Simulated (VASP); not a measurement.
VASP runs on CdS (space group F-43m) share one base input (PBE GGA, plane waves, VASP's PBE PAW potentials (set 64)) and change the settings named in each case.

### KPOINTS
```
Automatic mesh
0
Gamma
10 10 10
0 0 0
```

### INCAR
```
ALGO=Normal
EDIFF=1E-6
ENCUT=300
GGA=PE
ISIF=2
ISMEAR=0
LASPH=T
LCHARG=F
LMAXMIX=4
LREAL=F
LWAVE=F
NELM=100
PREC=Accurate
SIGMA=0.01
SYSTEM=CdS
```

### POSCAR
```
CdS
1
    0.0000000000     2.8835070000     2.8835070000
    2.8835070000     0.0000000000     2.8835070000
    2.8835070000     2.8835070000     0.0000000000
Cd S
1 1
Direct
  0.0000000000   0.0000000000   0.0000000000
  0.2500000000   0.2500000000   0.2500000000
```

POTCAR, in this order: Cd S (PBE.64 set). Program: vasp_std.

```csv
change,E(σ→0) (eV/atom),pressure (GPa)
base run,-3.0341,5.56
"GGA removed, POTCAR Cd S (LDA.64 set)",-3.7011,0.03
"GGA_COMPAT = .FALSE., LNONCOLLINEAR = .TRUE., LSORBIT = .TRUE., MAGMOM = 0.0 0.0 0.0 0.0 0.0 0.0, program vasp_ncl",-3.0488,5.50
KPOINTS 1×1×1 Γ-centred mesh,2.5396,43.87
```
 Energies of different potentials or functionals have different zeros.  At 300 eV the pressure can carry a Pulay error.

Left out are runs that ran out of time, are held back, or changed the cell or the kind of run, fixed moments of cells without a moment, rows past the twelfth, gaps on odd meshes, pressures of charged cells and columns that move by less than the noise.

The structure comes from a computed database's CdS entry; how it stands against other phases isn't given here. The cell was not relaxed at this level, its lattice was scaled by up to 2.5 %.
